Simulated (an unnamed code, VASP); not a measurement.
**RuF2 in VASP and in the unnamed code**

Contents of INCAR:

```
SYSTEM = RuF2
PREC = Accurate ; ENCUT = 520
EDIFF = 1E-6 ; ISMEAR = -5
SIGMA = 0.1 ; LREAL = .False.
LASPH = .True. ; NELM = 100
ALGO = Fast ; ISIF = 2
LWAVE = .False. ; LCHARG = .False.
GGA = PS ; NBANDS = 37
```

File KPOINTS:

```
Automatic mesh
0
Gamma
  4 4 6
  0 0 0
```

File POSCAR:

```
RuF2
1.0
    4.7793017100      0.0000000000      0.0000000000
    0.0000000000      4.7793017100      0.0000000000
    0.0000000000      0.0000000000      3.1689365400
Ru F
2 4
Direct
    0.0000000000      0.0000000000      0.0000000000
    0.5000000000      0.5000000000      0.5000000000
    0.3020000000      0.3020000000      0.0000000000
    0.1980000000      0.8020000000      0.5000000000
    0.6980000000      0.6980000000      0.0000000000
    0.8020000000      0.1980000000      0.5000000000
```

Input for the unnamed code:

```yaml
crystal:
  lattice:
    - [4.77930171, 0.0, 0.0]
    - [0.0, 4.77930171, 0.0]
    - [0.0, 0.0, 3.16893654]
  atoms:
    - { symbol: Ru, position: [0.0, 0.0, 0.0] }
    - { symbol: Ru, position: [0.5, 0.5, 0.5] }
    - { symbol: F, position: [0.302, 0.302, 0.0] }
    - { symbol: F, position: [0.198, 0.802, 0.5] }
    - { symbol: F, position: [0.698, 0.698, 0.0] }
    - { symbol: F, position: [0.802, 0.198, 0.5] }
  symmetry: { tolerance: 0.0003 }
kpoints:
  mp_grid: { grid: [4, 4, 6], shift: [0, 0, 0] }
magnetization:
  spin_polarized: false
scf:
  occupations: { method: tetrahedron }
  initial_density: { chi_scale: 0.0 }
hamiltonian:
  pseudopotentials: { kind: paw }
  xc: pbesol
basis:
  ecutwfc: 420
output:
  forces: true
  stress: true
  eigenvalues: true
```

The cell was built by a generator and needn't be a form met in nature.

Alike in both runs: task single point; functional PBEsol; k mesh 4 × 4 × 6; occupations tetrahedron; no spin polarisation.

|  | VASP | unnamed code |
| --- | --- | --- |
| version | VASP 6.6.1 | unnamed code |
| potentials or method | VASP PAW PBE potentials, release 64 (Ru_pv, F) | PAW plane waves |
| plane-wave cutoff (eV) | 520 | 420 |
| valence electrons in the cell | 56 | 60 |

|  | VASP | unnamed code | unnamed code less VASP |
| --- | --- | --- | --- |
| gap on the k mesh at the Fermi level (eV) | 0.07 | 0.08 | +0.013 |
| pressure (GPa) | 3.2 | 3.0 | -0.19 |
| largest component of the traceless stress (GPa) | 1.40 | 1.31 | -0.091 |
| rms of the force components (eV/Å) | 0.064 | 0.067 | +0.0032 |

Atom by atom the forces differ by 0.003 eV/Å (rms over components). The two sets of potentials don't hold the same shells in valence. The unnamed code warned: «band_table_not_solved_further».

Caveats: the PAW data sets were made with another functional, which shifts forces and pressure a little (VASP). A k mesh can miss the band edges. Expect the measured gap to be larger: semilocal functionals such as PBEsol lack the derivative discontinuity.

How long it took:

|  | VASP | unnamed code |
| --- | --- | --- |
| wall time | not given | 3.6 s |
| run on | 1 core | 1 thread |
| processor | Intel Xeon Platinum 8259CL (Skylake/Cascade Lake) | Intel Xeon Platinum 8375C (Ice Lake) |
| launch command | `mpirun -np 1 vasp_std > vasp.out` | `dft run input.yaml --threads 1 --pin off --max-ram 2560MiB --backend cpu --events-out ev --progress --plain --runs-dir out` |

Each time is that of a single run on a host shared with other jobs, which can slow it. A time includes anything else that the run computed. The unnamed code was a development build.
